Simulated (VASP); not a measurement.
Consider the following.

```xyz
5
Lattice="6.2387 0.0000 0.0000 0.0000 6.2387 0.0000 0.0000 0.0000 6.2387" Properties=species:S:1:pos:R:3 pbc="T T T"
Cs     0.0000     0.0000     0.0000
Sn     3.1194     3.1194     3.1194
I      3.1194     0.0000     3.1194
I      0.0000     3.1194     3.1194
I      3.1194     3.1194     0.0000
```

Calculation: TPSS meta-GGA, VASP's PBE PAW potentials (set 64) (plane waves; VASP). Numerical set-up: 520 eV cut-off, 4×4×4 Γ-centred mesh, tetrahedra with Blöchl corrections, potentials Cs_sv Sn_d I.

Unless said otherwise, spin-orbit coupling is left out, though it shifts the bands of the heavy elements here.

Q: Tabulate the total density of states (states/eV per cell) against energy (eV; zero at the valence-band maximum or, without a gap, the Fermi level).

A: 
(E (eV), DOS (states/eV)): (-9.91, 0.00); (-9.70, 0.00); (-9.60, 0.00); (-9.39, 0.00); (-9.19, 27.1); (-8.98, 0.00); (-8.88, 0.00); (-8.68, 0.00); (-8.47, 0.00); (-8.37, 0.04); (-8.16, 0.43); (-7.96, 1.10); (-7.75, 1.88); (-7.65, 2.14); (-7.45, 2.08); (-7.24, 1.59); (-7.14, 1.27); (-6.93, 0.62); (-6.73, 0.25); (-6.63, 0.16); (-6.42, 0.04); (-6.21, 0.00); (-6.01, 0.00); (-5.91, 0.00); (-5.70, 0.00); (-5.50, 0.00); (-5.39, 0.00); (-5.19, 0.00); (-4.98, 0.00); (-4.78, 0.00); (-4.68, 0.05); (-4.47, 3.48); (-4.27, 3.09); (-4.16, 2.98); (-3.96, 2.79); (-3.75, 3.59); (-3.55, 4.89); (-3.45, 5.16); (-3.24, 6.33); (-3.04, 2.87); (-2.93, 3.38); (-2.73, 8.98); (-2.52, 8.20); (-2.42, 7.71); (-2.21, 12.8); (-2.01, 11.1); (-1.80, 3.89); (-1.70, 1.98); (-1.50, 1.95); (-1.29, 1.32); (-1.19, 1.16); (-0.98, 0.82); (-0.78, 0.41); (-0.57, 0.15); (-0.47, 0.10); (-0.27, 0.03); (-0.06, 0.00); (0.04, 0.00); (0.25, 0.00); (0.45, 0.00); (0.66, 0.35); (0.76, 0.81); (0.96, 1.62); (1.17, 1.35); (1.27, 1.41); (1.48, 1.39); (1.68, 1.37); (1.79, 1.36); (1.99, 1.35); (2.20, 1.34); (2.40, 1.34); (2.50, 1.85); (2.71, 3.81); (2.91, 3.05); (3.02, 2.39); (3.22, 1.85); (3.43, 1.71); (3.63, 2.45); (3.73, 3.00); (3.94, 5.19)
Within 2 eV below the valence-band maximum the largest weight inside VASP's projection spheres is I p.

The compound is CsSnI3 in the cubic perovskite structure, the ideal cubic form; the compound distorts at low or room temperature. It was relaxed first.
